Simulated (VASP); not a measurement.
# NaAgBr2 (alpha-NaFeO2 type (invented)) (R-3m) in VASP: relaxation of the atoms with PBEsol

Aim: the relaxation of the atoms of NaAgBr2 (alpha-NaFeO2 type (invented)) with PBEsol.

Everything below comes from runs of VASP 6.6.1. Logs are shortened: lines on timing, memory, paths and dates and some standing lists are left out, and cuts for length are marked.

### 1 The cell of the first run

The structure is trigonal, space group R-3m (No. 166). Conventional cell: a = 4.145 Å, b = 4.145 Å, c = 19.704 Å, α = 90.00°, β = 90.00°, γ = 120.00°. Within 3.9 Å of Na (site symmetry -3m) lie 6 Br at 2.96 Å. Within 3.8 Å of Ag (site symmetry -3m) lie 6 Br at 2.85 Å. Br (site symmetry 3m) has 3 Ag at 2.85 Å and 3 Na at 2.96 Å and 12 Br at 3.92 to 4.21 Å within 4.3 Å.

### 2 Relaxation of the atoms, PBEsol

INCAR reads:

```
  PREC = Accurate
  ENCUT = 520
  EDIFF = 1E-7
  ISMEAR = 0
  SIGMA = 0.02
  LREAL = F
  LASPH = T
  NELM = 100
  ALGO = Normal
  ISIF = 2
  LWAVE = F
  LCHARG = F
  GGA = PS
  IBRION = 2
  NSW = 80
  EDIFFG = -0.001
  KPAR = 4
```

KPOINTS reads:

```
Automatic mesh
0
Gamma
  9 9 9
```

POSCAR reads:

```
NaAgBr2
1.0
    2.0725931900      1.1966122360      6.5680198420
   -2.0725931900      1.1966122360      6.5680198420
    0.0000000000     -2.3932244720      6.5680198420
Na Ag Br
1 1 2
Direct
    0.0000000000      0.0000000000      0.0000000000
    0.5000000000      0.5000000000      0.5000000000
    0.2453117840      0.2453117840      0.2453117840
    0.7546882160      0.7546882160      0.7546882160
```

Potentials or basis: VASP PAW PBE potentials, release 64 (Na_pv, Ag, Br).

The run is started by

```sh
$ cat potpaw_PBE.64/Na_pv/POTCAR potpaw_PBE.64/Ag/POTCAR potpaw_PBE.64/Br/POTCAR > POTCAR
$ mpirun -np 4 vasp_std > vasp.out
```

OUTCAR:

```text
PREC = Accurate
   ENCUT = 520
   EDIFF = 1E-7
   ISMEAR = 0
   LREAL = F
   LASPH = T
   NELM = 100
   ISIF = 2
   GGA = PS
   IBRION = 2
   NSW = 80
   EDIFFG = -0.001

 ion  position               nearest neighbor table
   1  0.000  0.000  0.000-
   2  0.500  0.500  0.500-   3 2.85   4 2.85   3 2.85   3 2.85   4 2.85   4 2.85
   3  0.245  0.245  0.245-   2 2.85   2 2.85   2 2.85
   4  0.755  0.755  0.755-   2 2.85   2 2.85   2 2.85

  LATTYP: Found a trigonal (rhomboedric) cell.
 ALAT       =     6.9904512029
 COS(alpha) =     0.8241883247

  Lattice vectors:

 A1 = (   2.0725931900,   1.1966122360,   6.5680198420)
 A2 = (  -2.0725931900,   1.1966122360,   6.5680198420)
 A3 = (   0.0000000000,  -2.3932244720,   6.5680198420)

Analysis of symmetry for initial positions (statically):
=====================================================================
 Subroutine PRICEL returns:
 Original cell was already a primitive cell.

 Routine SETGRP: Setting up the symmetry group for a
 trigonal (rhombohedral) supercell.

 Subroutine GETGRP returns: Found 12 space group operations
 (whereof 12 operations were pure point group operations)
 out of a pool of 12 trial point group operations.

The static configuration has the point symmetry D_3d.

Analysis of symmetry for dynamics (positions and initial velocities):
=====================================================================
 Subroutine PRICEL returns:
 Original cell was already a primitive cell.

 Routine SETGRP: Setting up the symmetry group for a
 trigonal (rhombohedral) supercell.

 Subroutine GETGRP returns: Found 12 space group operations
 (whereof 12 operations were pure point group operations)
 out of a pool of 12 trial point group operations.

The dynamic configuration has the point symmetry D_3d.

 Subroutine INISYM returns: Found 12 space group operations
 (whereof 12 operations are pure point group operations),
 and found     1 'primitive' translations

----------------------------------------------------------------------------------------

                                     Primitive cell

  volume of cell :      97.7357

  direct lattice vectors                    reciprocal lattice vectors
     2.072593190  1.196612236  6.568019842     0.241243676  0.139282101  0.050750963
    -2.072593190  1.196612236  6.568019842    -0.241243676  0.139282101  0.050750963
[... 97 lines left out ...]
   POTIM  = 0.5000    time-step for ionic-motion
   TEBEG  =    0.0;   TEEND  =   0.0 temperature during run
   PSTRESS=    0.0 pullay stress
   NELECT =      32.0000    total number of electrons
   NUPDOWN=      -1.0000    fix difference up-down
   EMIN   =  10.00;   EMAX   =-10.00  energy-range for DOS
   EFERMI =   0.00;   METHOD = LEGACY
   ISMEAR =     0;   SIGMA  =   0.02  broadening in eV -4-tet -1-fermi 0-gaus
   EFERMI_NEDOS =   21; number of points for ismear=-14 and -15
   IALGO  =     38    algorithm
   IMIX   =      4    mixing-type and parameters
     AMIX     =   0.40;   BMIX     =  1.00
     AMIX_MAG =   1.60;   BMIX_MAG =  1.00
  volume/ion in A,a.u.               =      24.43       164.89
  Fermi-wavevector in a.u.,A,eV,Ry     =   1.128341  2.132256 17.322308  1.273154
  Thomas-Fermi vector in A             =   2.265031
   LORBIT       =      0    0 simple, 1 ext, 2 COOP (PROOUT), +10 PAW based schemes
   GGA     = PS    functional components
   LHFCALC =     F    Hartree Fock is set to
   AEXX    =    0.0000 exact exchange contribution
   IVDW    =     0    specifies the selected vdW correction
   LEPSILON=     F    determine dielectric tensor
   LRPA    =     F    only Hartree local field effects (RPA)
 conjugate gradient relaxation of ions
 non-spin polarized calculation
 Gauss-broadening in eV      SIGMA  =   0.02
  energy-cutoff  :      520.00
  volume of cell :       97.74
 maximum number of plane-waves:      2655
 NGX is ok and might be reduce to    54
   NGX = 25   NGY = 25   NGZ = 25

--------------------------------------- Ionic step        1  -------------------------------------------

 number of electron      32.0000004 magnetization

 Free energy of the ion-electron system (eV)
  ---------------------------------------------------
  ext. energy  EPLUGINS =         0.00000000
  ---------------------------------------------------
  free energy    TOTEN  =       -12.02628313 eV

  energy without entropy =      -12.02628313  energy(sigma->0) =      -12.02628313

------------------------ aborting loop because EDIFF is reached ----------------------------------------

  FORCE on cell =-STRESS in cart. coord.  units (eV):
  Direction    XX          YY          ZZ          XY          YZ          ZX
  --------------------------------------------------------------------------------------
  -------------------------------------------------------------------------------------
  Total       -0.0263778     -0.0263778     -0.0352339      0.0000000      0.0000000      0.0000000
  in kB       -0.4324098     -0.4324098     -0.5775873      0.0000000      0.0000000      0.0000000
  external PRESSURE =      -0.4808023 kB  Pullay stress =       0.0000000 kB
[... 63 lines left out ...]
--------------------------------------- Ionic step        3  -------------------------------------------

 number of electron      32.0000004 magnetization

 Free energy of the ion-electron system (eV)
  ---------------------------------------------------
  ext. energy  EPLUGINS =         0.00000000
  ---------------------------------------------------
  free energy    TOTEN  =       -12.02629224 eV

  energy without entropy =      -12.02629224  energy(sigma->0) =      -12.02629224

 E-fermi :   1.8695     XC(G=0):  -9.1765

 val. band max:        1.7499981985   @ k =   0.4444   0.4444   0.4444
 cond. band min:       3.7455600419   @ k =   0.0000   0.0000   0.0000
 fundamental gap:      1.9955618434
 Fermi energy:         1.8695169887

 k-point     1 :       0.0000    0.0000    0.0000
  band No.  band energies     occupation
      1     -20.7604      2.00000
      2     -20.7542      2.00000
      3     -20.7542      2.00000
      4     -12.5794      2.00000
      5     -12.1315      2.00000
      6      -2.4336      2.00000
[... 541 lines left out ...]
     19       8.2551      0.00000
     20       9.5307      0.00000

 [... further k-points ...]

------------------------ aborting loop because EDIFF is reached ----------------------------------------

  FORCE on cell =-STRESS in cart. coord.  units (eV):
  Direction    XX          YY          ZZ          XY          YZ          ZX
  --------------------------------------------------------------------------------------
  -------------------------------------------------------------------------------------
  Total       -0.0213422     -0.0213422     -0.0312030      0.0000000      0.0000000      0.0000000
  in kB       -0.3498624     -0.3498624     -0.5115101      0.0000000      0.0000000      0.0000000
  external PRESSURE =      -0.4037450 kB  Pullay stress =       0.0000000 kB
[... 19 lines left out ...]
  FREE ENERGIE OF THE ION-ELECTRON SYSTEM (eV)
  ---------------------------------------------------
  free  energy   TOTEN  =       -12.0262922355 eV

  energy  without entropy=      -12.0262922355  energy(sigma->0) =      -12.02629224

 reached required accuracy - stopping structural energy minimisation
```

OSZICAR:

```text
N       E                     dE             d eps       ncg     rms          rms(c)
DAV:   1     0.252248474652E+03    0.25225E+03   -0.15034E+04  3452   0.154E+03
DAV:   2     0.941021996758E+01   -0.24284E+03   -0.23054E+03  3840   0.350E+02
[... 17 lines left out ...]
   2 F= -.12026287E+02 E0= -.12026287E+02  d E =-.356095E-05
       N       E                     dE             d eps       ncg     rms          rms(c)
DAV:   1    -0.120262845382E+02    0.21800E-05   -0.24257E-03  3460   0.245E-01    0.186E-02
DAV:   2    -0.120262925335E+02   -0.79953E-05   -0.87106E-05  3988   0.544E-02    0.792E-03
DAV:   3    -0.120262923323E+02    0.20116E-06   -0.76619E-07  3772   0.658E-03    0.554E-03
DAV:   4    -0.120262922355E+02    0.96798E-07   -0.83580E-07  3868   0.560E-03
   3 F= -.12026292E+02 E0= -.12026292E+02  d E =-.910403E-05
```

CONTCAR:

```text
NaAgBr2
   1.00000000000000
     2.0725931900000001    1.1966122360000000    6.5680198420000000
    -2.0725931900000001    1.1966122360000000    6.5680198420000000
     0.0000000000000000   -2.3932244720000000    6.5680198420000000
  Na              Ag              Br
     1     1     2
Direct
     0.0000000000000000    0.0000000000000000    0.0000000000000000
     0.5000000000000000    0.5000000000000000    0.5000000000000000
     0.2452481693691279    0.2452481693691279    0.2452481693691279
     0.7547518306308721    0.7547518306308721    0.7547518306308721

  0.00000000E+00  0.00000000E+00  0.00000000E+00
  0.00000000E+00  0.00000000E+00  0.00000000E+00
  0.00000000E+00  0.00000000E+00  0.00000000E+00
  0.00000000E+00  0.00000000E+00  0.00000000E+00
```

Run time: 4.6 min. Hardware: 4 MPI ranks of AMD EPYC 7R43 (Zen 3), shared host; peak memory 0.5 GiB.

Results:

- Free energy: -12.0263 eV
- Energy gained by relaxing: 0.0 meV/atom
- Ionic steps: 3
- Pressure after relaxing: 0.0 GPa
- Band gap on the k mesh: 2.00 eV (least direct gap 2.10 eV)

Final structure:
```
Na Ag Br
1.0
     2.07259    1.19661    6.56802
    -2.07259    1.19661    6.56802
     0.00000   -2.39322    6.56802
Na Ag Br
1 1 2
Direct
  0.00000 0.00000 0.00000
  0.50000 0.50000 0.50000
  0.24525 0.24525 0.24525
  0.75475 0.75475 0.75475
```

Caveat: the PAW data sets were made with another functional, which shifts forces and pressure a little.
